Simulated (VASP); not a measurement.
Method: PBE GGA, VASP's PBE PAW potentials (set 64) (plane waves; VASP).

VASP ran on this input.

### POSCAR
```
LiF
1
    0.0000000000     1.9547190000     2.0144880000
    1.9683310000     0.0000000000     2.0144880000
    1.9683310000     1.9547190000     0.0000000000
Li F
1 1
Direct
  0.0000000000   0.0000000000   0.0000000000
  0.4865490000   0.5134510000   0.5134510000
```

INCAR:
```
ALGO=Normal
EDIFF=1E-6
ENCUT=520
GGA=PE
ISIF=2
ISMEAR=0
LASPH=.TRUE.
LCHARG=.FALSE.
LREAL=.FALSE.
LWAVE=.FALSE.
NELM=100
PREC=Accurate
SIGMA=0.05
SYSTEM=LiF
```

File KPOINTS:
```
Automatic
0
Gamma
10 10 10
0 0 0
```

POTCAR, in this order: Li_sv F (PBE.64 set). Program: vasp_std.

What VASP printed:

File OUTCAR:
```
 ion  position               nearest neighbor table
   1  0.000  0.000  0.000-   2 1.92   2 1.96   2 1.96   2 2.02   2 2.02   2 2.02
   2  0.487  0.513  0.513-   1 1.92   1 1.96   1 1.96   1 2.02   1 2.02   1 2.02
  LATTYP: Found a face centered orthorhombic cell.
 ALAT       =     3.9094380000
 B/A-ratio  =     1.0069636608
 C/A-ratio  =     1.0305767734
 Subroutine PRICEL returns:
 Original cell was already a primitive cell.
 Subroutine GETGRP returns: Found  4 space group operations
The static configuration has the point symmetry C_2v.
The dynamic configuration has the point symmetry C_2v.
 Subroutine INISYM returns: Found  4 space group operations
 Subroutine IBZKPT returns following result:
 Found    171 irreducible k-points:

 Following reciprocal coordinates:
            Coordinates               Weight
  0.000000  0.000000  0.000000      1.000000
  0.100000  0.000000  0.000000      8.000000
  0.200000  0.000000  0.000000      8.000000
  0.300000  0.000000  0.000000      8.000000
  0.400000  0.000000  0.000000      8.000000
  0.500000  0.000000  0.000000      4.000000
  0.100000  0.100000  0.000000      2.000000
  0.200000  0.100000  0.000000      8.000000
  0.300000  0.100000  0.000000      8.000000
  0.400000  0.100000  0.000000      8.000000
  0.500000  0.100000  0.000000      8.000000
 -0.400000  0.100000  0.000000      8.000000
 -0.300000  0.100000  0.000000      8.000000
 -0.200000  0.100000  0.000000      8.000000
 -0.100000  0.100000  0.000000      4.000000
  0.200000  0.200000  0.000000      2.000000
  0.300000  0.200000  0.000000      8.000000
  0.400000  0.200000  0.000000      8.000000
  0.500000  0.200000  0.000000      8.000000
 -0.400000  0.200000  0.000000      8.000000
 -0.300000  0.200000  0.000000      8.000000
 -0.200000  0.200000  0.000000      4.000000
...
```

OSZICAR:
```
       N       E                     dE             d eps       ncg     rms          rms(c)
DAV:   1     0.315424341638E+02    0.31542E+02   -0.57998E+03  3238   0.113E+03
DAV:   2    -0.912067340049E+01   -0.40663E+02   -0.39610E+02  3402   0.209E+02
DAV:   3    -0.101131651941E+02   -0.99249E+00   -0.99087E+00  4193   0.315E+01
DAV:   4    -0.101229537284E+02   -0.97885E-02   -0.97849E-02  3997   0.301E+00
DAV:   5    -0.101230152760E+02   -0.61548E-04   -0.61547E-04  4110   0.169E-01    0.455E+00
DAV:   6    -0.959796658514E+01    0.52505E+00   -0.27369E+00  3145   0.131E+01    0.136E+00
DAV:   7    -0.960222364176E+01   -0.42571E-02   -0.21744E-02  4171   0.161E+00    0.847E-01
DAV:   8    -0.960887697835E+01   -0.66533E-02   -0.15427E-02  4117   0.163E+00    0.969E-02
DAV:   9    -0.960895582134E+01   -0.78843E-04   -0.81653E-04  3420   0.315E-01    0.404E-02
DAV:  10    -0.960901623742E+01   -0.60416E-04   -0.12914E-04  3340   0.110E-01    0.652E-03
DAV:  11    -0.960901799373E+01   -0.17563E-05   -0.25121E-06  4385   0.216E-02    0.190E-03
DAV:  12    -0.960901814649E+01   -0.15277E-06   -0.46961E-07  3222   0.838E-03
   1 F= -.96090181E+01 E0= -.96090181E+01  d E =-.134223E-16
```

File OUTCAR:
```
------------------------ aborting loop because EDIFF is reached ----------------------------------------
  FORCE on cell =-STRESS in cart. coord.  units (eV):
  Direction    XX          YY          ZZ          XY          YZ          ZX
  --------------------------------------------------------------------------------------
  Total        0.7031021      0.7259548      0.4193943      0.0000000      0.0000000      0.0000000
  in kB       72.6694403     75.0313961     43.3466899      0.0000000      0.0000000      0.0000000
  external PRESSURE =      63.6825088 kB  Pullay stress =       0.0000000 kB
  volume of cell :       15.50
      direct lattice vectors                 reciprocal lattice vectors
     0.000000000  1.954719000  2.014488000    -0.254022316  0.255791242  0.248202025
     1.968331000  0.000000000  2.014488000     0.254022316 -0.255791242  0.248202025
     1.968331000  1.954719000  0.000000000     0.254022316  0.255791242 -0.248202025
  FREE ENERGIE OF THE ION-ELECTRON SYSTEM (eV)
  ---------------------------------------------------
  free  energy   TOTEN  =        -9.6090181465 eV

  energy  without entropy=       -9.6090181465  energy(sigma->0) =       -9.60901815
```
(Selected blocks of OUTCAR.)

### OUTCAR
```
 val. band max:       -0.6517149212   @ k =   0.0000   0.0000   0.0000

 cond. band min:       8.8737391552   @ k =   0.0000   0.0000   0.0000


 Fermi energy:        -0.3853759076

 k-point     1 :       0.0000    0.0000    0.0000
  band No.  band energies     occupation
      1     -41.4955      2.00000
      2     -20.8139      2.00000
      3      -0.7217      2.00000
      4      -0.7072      2.00000
      5      -0.6517      2.00000
      6       8.8737      0.00000
      7      23.4222      0.00000
      8      23.7475      0.00000
      9      24.2193      0.00000

 k-point     2 :       0.1000    0.0000    0.0000
  band No.  band energies     occupation
      1     -41.4884      2.00000
      2     -20.7720      2.00000
      3      -1.0004      2.00000
      4      -0.7340      2.00000
      5      -0.6994      2.00000
      6       9.1638      0.00000
      7      21.0771      0.00000
      8      22.3855      0.00000
      9      22.8536      0.00000

 k-point     3 :       0.2000    0.0000    0.0000
  band No.  band energies     occupation
      1     -41.4700      2.00000
      2     -20.6592      2.00000
      3      -1.7278      2.00000
      4      -0.7851      2.00000
      5      -0.7784      2.00000
      6       9.7948      0.00000
      7      18.5859      0.00000
      8      20.8204      0.00000
      9      21.3346      0.00000

 k-point     4 :       0.3000    0.0000    0.0000
  band No.  band energies     occupation
      1     -41.4473      2.00000
      2     -20.5138      2.00000
      3      -2.5388      2.00000
      4      -0.8713      2.00000
      5      -0.8451      2.00000
      6      10.2856      0.00000
      7      17.1490      0.00000
      8      19.5221      0.00000
      9      20.0415      0.00000

 k-point     5 :       0.4000    0.0000    0.0000
  band No.  band energies     occupation
      1     -41.4289      2.00000
      2     -20.3906      2.00000
      3      -3.1457      2.00000
...
```

The compound is LiF in the rock salt structure. The cell was not relaxed at this level, atoms are displaced from their ideal sites.
